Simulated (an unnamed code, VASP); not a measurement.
# Zr8Cl (Zr(0001)-(2x1)-Cl, fcc site) in two plane-wave programs, part 2 of 2

Wanted: the spread between two codes on one cell, functional and k mesh. Of the first pair: The structure shown is the start of the unnamed-code relaxation below; VASP solves that cell, so the two are compared at the walk's first step.

VASP 6.6.1 and the unnamed code.

So far: The starting structure; the unnamed code: relaxation, PBE; VASP: single point, PBE, start cell, pair 1.

### 4. Differences

Known differences besides the potentials themselves: the cutoff is 420 eV in the unnamed code and 400 eV in VASP. Total energies have different zeros and are not compared.

Forces (eV/Å; atoms numbered as in POSCAR):

| atom | unnamed code x, y, z | VASP x, y, z |
| --- | --- | --- |
| Zr1 | 0.002, -0.001, 0.382 | 0.002, -0.001, 0.379 |
| Zr2 | -0.002, 0.001, 0.380 | -0.002, 0.001, 0.377 |
| Zr3 | 0.033, -0.019, -0.534 | 0.033, -0.019, -0.536 |
| Zr4 | -0.037, 0.021, -0.579 | -0.037, 0.021, -0.582 |
| Zr5 | -0.013, 0.007, 0.525 | -0.013, 0.007, 0.527 |
| Zr6 | 0.011, -0.006, 0.290 | 0.011, -0.006, 0.292 |
| Zr7 | -0.243, 0.140, 0.819 | -0.244, 0.141, 0.820 |
| Zr8 | 0.206, -0.119, 0.104 | 0.207, -0.119, 0.105 |
| Cl9 | 0.043, -0.025, -1.386 | 0.044, -0.025, -1.381 |

The forces differ by 1.5 meV/Å r.m.s., which is 0.4 % of the r.m.s. force of 0.385 eV/Å (both taken over all components). Where the cell holds vacuum, a pressure given here is an average over it and none of the material.

### 5. The unnamed code: relaxation, PBE

This run makes the geometry at which the two programs are then compared.

The structure compared here is the end of the unnamed-code relaxation.

This is the run of step 2 again, met here at its other cell.

### 6. VASP: single point, PBE, relaxed atoms in a fixed cell, pair 2

The same cell, functional, mesh and smearing now go to VASP, with its own data sets.

INCAR reads:

```
SYSTEM = Zr8Cl
PREC = Accurate
ENCUT = 400
EDIFF = 1E-06
NELM = 120
ISMEAR = -1
SIGMA = 0.1
LREAL = .FALSE.
ALGO = Normal
GGA = PE
NBANDS = 63
LASPH = .TRUE.
LORBIT = 11
LWAVE = .FALSE.
LCHARG = .FALSE.
ISIF = 2
LDIPOL = .TRUE.
IDIPOL = 3
DIPOL = 0.5 0.5 0.485
LVHAR = .TRUE.
GGA_COMPAT = .FALSE.
NELMDL = -8
KPAR = 2
```

POSCAR reads:

```
Zr8Cl
1.0
    6.4600000000      0.0000000000      0.0000000000
    1.6150000000      2.7972620542      0.0000000000
    0.0000000000      0.0000000000     26.8399197407
Zr Cl
8 1
Direct
    0.3333333300      0.6666666700      0.3166924522
    0.8333333300      0.6666666700      0.3166924522
    0.0000000000      0.0000000000      0.4125457567
    0.5000000000      0.0000000000      0.4125457567
    0.3294389798      0.6705610202      0.5140132247
    0.8364725909      0.6635274091      0.5093971028
    0.9857400033      0.0142599967      0.6046115941
    0.5141579473      0.9858420527      0.6036510533
    0.1805748072      0.3194251928      0.6721017345
```

KPOINTS reads:

```
Automatic mesh
0
Gamma
5 10 1
0 0 0
```

Potentials, in the order of the species: Zr_sv and Cl (PBE family, release 64).

On the command line:

```bash
mpirun -np 2 vasp_std
```

Numbers of over 12 decimals in the logs are rounded to 6 here.

Log:

```text
[... set-up lines as in an earlier step ...]
 entering main loop
       N       E                     dE             d eps       ncg     rms          rms(c)
DAV:   1     0.887919155922E+03    0.88792E+03   -0.48243E+04  2908   0.119E+03
DAV:   2     0.253878569388E+02   -0.86253E+03   -0.84446E+03  2661   0.385E+02
DAV:   3    -0.610042347254E+02   -0.86392E+02   -0.84435E+02  3457   0.805E+01
DAV:   4    -0.738830305124E+02   -0.12879E+02   -0.12783E+02  3912   0.310E+01
[...]
DAV:  36    -0.699172099247E+02   -0.24328E-05   -0.12632E-07  1418   0.954E-04    0.490E-04
DAV:  37    -0.699172118684E+02   -0.19437E-05   -0.12745E-07  1450   0.686E-04    0.178E-04
DAV:  38    -0.699172124196E+02   -0.55118E-06   -0.41904E-08  1365   0.440E-04
   1 F= -.69917212E+02 E0= -.69717200E+02  d E =-.400025E+00
```

From OUTCAR (step 6):

```text
  Total       -1.1123864     -1.0872209     -2.5351070      0.0217940      0.0046519     -0.0080575
  in kB       -3.6746788     -3.5915465     -8.3745214      0.0719947      0.0153672     -0.0266172
  external PRESSURE =      -5.2135822 kB  Pullay stress =       0.0000000 kB

 POSITION                                       TOTAL-FORCE (eV/Angst)
 -----------------------------------------------------------------------------------
      3.23000      1.86484      8.50000         0.004168     -0.002406      0.486770
      6.46000      1.86484      8.50000        -0.001297      0.000749      0.403520
      0.00000      0.00000     11.07269         0.051728     -0.029865     -0.516065
      3.23000      0.00000     11.07269        -0.052903      0.030544     -0.384613
      3.21113      1.87573     13.79607        -0.004476      0.002584     -0.001920
      6.47521      1.85606     13.67218         0.001799     -0.001039      0.007014
      6.39091      0.03989     16.22773        -0.008120      0.004688     -0.016841
      4.91360      2.75766     16.20195         0.008104     -0.004679     -0.000879
      1.68238      0.89352     18.03916         0.000997     -0.000575      0.023014
 -----------------------------------------------------------------------------------
    total drift:                               -0.000044      0.000021      0.000194

  FREE ENERGIE OF THE ION-ELECTRON SYSTEM (eV)
  ---------------------------------------------------
  free  energy   TOTEN  =       -69.9172124196 eV

  energy  without entropy=      -69.5171870398  energy(sigma->0) =      -69.71719973

[... 2 parts as in an earlier step ...]

[... 1 further part left out ...]
[key lines of the parts left out:]
E-fermi :   1.3793
```

### 7. Comparison

The two programs side by side:

| quantity | unnamed code | VASP | difference |
| --- | --- | --- | --- |
| work function, lower of the two faces (eV) | 4.09 | 4.08 | +0.01 |
| work function, higher of the two faces (eV) | 4.17 | 4.18 | 0.00 |

Forces (eV/Å; atoms numbered as in POSCAR):

| atom | unnamed code x, y, z | VASP x, y, z |
| --- | --- | --- |
| Zr1 | 0.004, -0.002, 0.490 | 0.004, -0.002, 0.487 |
| Zr2 | -0.001, 0.001, 0.407 | -0.001, 0.001, 0.404 |
| Zr3 | 0.052, -0.030, -0.514 | 0.052, -0.030, -0.516 |
| Zr4 | -0.053, 0.030, -0.383 | -0.053, 0.031, -0.385 |
| Zr5 | -0.005, 0.003, -0.002 | -0.004, 0.003, -0.002 |
| Zr6 | 0.002, -0.001, 0.005 | 0.002, -0.001, 0.007 |
| Zr7 | -0.005, 0.003, -0.012 | -0.008, 0.005, -0.017 |
| Zr8 | 0.005, -0.003, 0.001 | 0.008, -0.005, -0.001 |
| Cl9 | 0.001, 0.000, 0.009 | 0.001, -0.001, 0.023 |

The forces differ by 3.2 meV/Å r.m.s., which is 1.8 % of the r.m.s. force of 0.175 eV/Å (both taken over all components). Where the cell holds vacuum, a pressure given here is an average over it and none of the material.

### 8. The unnamed code: single point, PBE, pair 3

With cell and atoms fixed, the geometry can't cause a difference; cores, projectors, grids and the points listed under the comparison can.

The cell is taken from a series of runs on this material, whose earlier steps may have relaxed, scaled, displaced or heated it; both programs get it as it stands.

input.yaml reads:

```yaml
crystal:
  lattice:
    - [6.46, 0.0, 0.0]
    - [1.615, 2.7972620542, 0.0]
    - [0.0, 0.0, 26.8399197407]
  atoms:
    - { symbol: Zr, position: [0.33333333, 0.66666667, 0.3166924522] }
    - { symbol: Zr, position: [0.83333333, 0.66666667, 0.3166924522] }
    - { symbol: Zr, position: [0.0, 0.0, 0.4125457567] }
    - { symbol: Zr, position: [0.5, 0.0, 0.4125457567] }
    - { symbol: Zr, position: [0.3294389798, 0.6705610202, 0.5140132247] }
    - { symbol: Zr, position: [0.8364725909, 0.6635274091, 0.5093971028] }
    - { symbol: Zr, position: [-0.0142599967, 0.0142599967, 0.6046115941] }
    - { symbol: Zr, position: [0.5141579473, -0.0141579473, 0.6036510533] }
    - { symbol: Cl, position: [0.1805748072, 0.3194251928, 0.6721017345] }
kpoints:
  mp_grid: { grid: [12, 24, 1] }
hamiltonian:
  xc: pbe
scf:
  occupations: { method: fermi_dirac, width: 0.05 }
  convergence: { dr2_threshold: 1.0e-09 }
  n_extra_bands: 20
efield:
  axis: 3
  dipole_correction: true
  ramp_position: 0.97
  ramp_width: 0.06
output:
  band_densities:
    - { e_range: [-0.3, 0] }
    - { e_range: [-1.0, 0] }
    - { e_range: [-2.0, 0] }
    - { e_range: [0, 0.3] }
    - { e_range: [0, 1.0] }
    - { e_range: [0, 2.0] }
    - { e_range: [-2.0, -1.8] }
    - { e_range: [-1.8, -1.6] }
    - { e_range: [-1.6, -1.4] }
    - { e_range: [-1.4, -1.2] }
    - { e_range: [-1.2, -1.0] }
    - { e_range: [-1.0, -0.8] }
    - { e_range: [-0.8, -0.6] }
    - { e_range: [-0.6, -0.4] }
    - { e_range: [-0.4, -0.2] }
    - { e_range: [-0.2, 0.0] }
    - { e_range: [0.0, 0.2] }
    - { e_range: [0.2, 0.4] }
    - { e_range: [0.4, 0.6] }
    - { e_range: [0.6, 0.8] }
    - { e_range: [0.8, 1.0] }
    - { e_range: [1.0, 1.2] }
    - { e_range: [1.2, 1.4] }
    - { e_range: [1.4, 1.6] }
    - { e_range: [1.6, 1.8] }
    - { e_range: [1.8, 2.0] }
  band_residual_tolerance: 0.0001
  dos: { projected: true, e_range: [-5, 4] }
  write_potential: true
  write_density: true
  volumetric_format: npy
```

On the command line:

```bash
dft run input.yaml --threads 4 --pin off --max-ram 6144MiB --backend cpu --events-out ev --progress --plain --runs-dir out
```

Log:

```text
[...]
Crystal: 9 atoms, lattice volume = 485.006 Å³
Basis set: ecut = 420 eV, 9537 PW (Γ)
Bands: 72, of which v1, the nominal top of the filled ones, is band 52 counted from 1 (51 counted from 0)
Symmetry: 2 space group operations
[...]
k-points: 85 of 288 (time reversal used)
[...]
e_range: [1.2, 1.4]                           2.298611             3.5e-5           0
  e_range: [1.4, 1.6]                           2.375000             3.3e-5           0
  e_range: [1.6, 1.8]                           3.173611             3.5e-5           0
  e_range: [1.8, 2]                             1.166667             2.6e-5           0
[key lines of the parts left out:]
SCF converged after 11 iterations
Free energy (F): -34549.949259 eV
Fermi energy:    3.360912 eV
Dipole field:    D = 0.002989 V/Å  (p = 0.008012 e·Å, saw-weighted, corrected)
Work function:   Φ+ = 4.0966 eV   Φ− = 4.1768 eV
```

It took 5.1 min on 4 threads of Arm Neoverse N1, shared host; peak memory 3.2 GiB.

### 9. VASP: single point, PBE, pair 3

The same cell, functional, mesh and smearing now go to VASP, with its own data sets.

Changes to INCAR since step 6:

```diff
@@ -6,3 +6,3 @@
 ISMEAR = -1
-SIGMA = 0.1
+SIGMA = 0.05
 LREAL = .FALSE.
```

POSCAR is that of step 6.

KPOINTS reads:

```
Automatic mesh
0
Gamma
12 24 1
0 0 0
```

On the command line:

```bash
mpirun -np 2 vasp_std
```

Log:

```text
[... set-up lines as in an earlier step ...]
 entering main loop
       N       E                     dE             d eps       ncg     rms          rms(c)
DAV:   1     0.906278056908E+03    0.90628E+03   -0.47986E+04 13486   0.119E+03
DAV:   2     0.263645632962E+02   -0.87991E+03   -0.86090E+03 12628   0.385E+02
DAV:   3    -0.609659697014E+02   -0.87331E+02   -0.85468E+02 16473   0.821E+01
DAV:   4    -0.737609772000E+02   -0.12795E+02   -0.12699E+02 18556   0.311E+01
[...]
DAV:  35    -0.697688256985E+02   -0.35237E-05   -0.18223E-07  6602   0.131E-03    0.686E-04
DAV:  36    -0.697688288052E+02   -0.31067E-05   -0.16620E-07  6795   0.819E-04    0.326E-04
DAV:  37    -0.697688297661E+02   -0.96091E-06   -0.46546E-08  6524   0.536E-04
   1 F= -.69768830E+02 E0= -.69717157E+02  d E =-.103346E+00
```

Hardware: 2 MPI ranks of Intel Xeon 6975P-C (Granite Rapids), shared host.

Parts of OUTCAR (step 9):

```text
  Total       -1.1502534     -1.1305335     -2.8501483      0.0170780      0.0236818     -0.0410182
  in kB       -3.7997694     -3.7346261     -9.4152349      0.0564158      0.0782308     -0.1355002
  external PRESSURE =      -5.6498768 kB  Pullay stress =       0.0000000 kB

 POSITION                                       TOTAL-FORCE (eV/Angst)
 -----------------------------------------------------------------------------------
      3.23000      1.86484      8.50000        -0.000922      0.000532      0.543296
      6.46000      1.86484      8.50000         0.006093     -0.003518      0.430004
      0.00000      0.00000     11.07269         0.061506     -0.035511     -0.566281
      3.23000      0.00000     11.07269        -0.063425      0.036619     -0.423624
      3.21113      1.87573     13.79607        -0.021590      0.012465      0.032881
      6.47521      1.85606     13.67218         0.019144     -0.011053      0.023791
      6.39091      0.03989     16.22773        -0.025411      0.014671     -0.043095
      4.91360      2.75766     16.20195         0.032241     -0.018614     -0.016176
      1.68238      0.89352     18.03916        -0.007636      0.004409      0.019204
 -----------------------------------------------------------------------------------
    total drift:                               -0.000045      0.000021      0.000196

  FREE ENERGIE OF THE ION-ELECTRON SYSTEM (eV)
  ---------------------------------------------------
  free  energy   TOTEN  =       -69.7688297661 eV

  energy  without entropy=      -69.6654835600  energy(sigma->0) =      -69.71715666

[... 1 part as in an earlier step ...]

[... 2 further parts left out ...]
[key lines of the parts left out:]
E-fermi :   1.3770
```

### 10. Differences

The two programs side by side:

| quantity | unnamed code | VASP | difference |
| --- | --- | --- | --- |
| work function, lower of the two faces (eV) | 4.10 | 4.08 | +0.01 |
| work function, higher of the two faces (eV) | 4.18 | 4.18 | 0.00 |

Where the cell holds vacuum, a pressure given here is an average over it and none of the material.

### 11. Results

- r.m.s. force difference (single point, PBE, start cell, pair 1): 0.39 % of the r.m.s. force
- r.m.s. force difference (single point, PBE, relaxed atoms in a fixed cell, pair 2): 3.2 meV/Å
- difference in work function, lower of the two faces (single point, PBE, pair 3): 0.013 eV

What this shows: The r.m.s. force difference is 3.2 meV/Å (single point, PBE, relaxed atoms in a fixed cell, pair 2), within the 12 meV/Å picked in this series as the mark of a large difference. Pairs 2 and 3 hold one cell, so they aren't independent. Such differences can come from data sets, numerical settings and the points named under the comparisons, not from the functional's error against experiment.

[Lines on the potential files, build, host, timing and source positions are cut from VASP's logs without a mark.]

[Logs are printed without paths, hosts, clocks, repeated set-up lines and the standing remarks that a program may print on its own settings, such as how far it seeks lower states.]

[Hosts, paths, dates, database ids (printed as entryN), source tags and the programs' standing remarks are cut or masked in the printed files.]

[VASP runs that did not converge can be left out without a line of their own.]
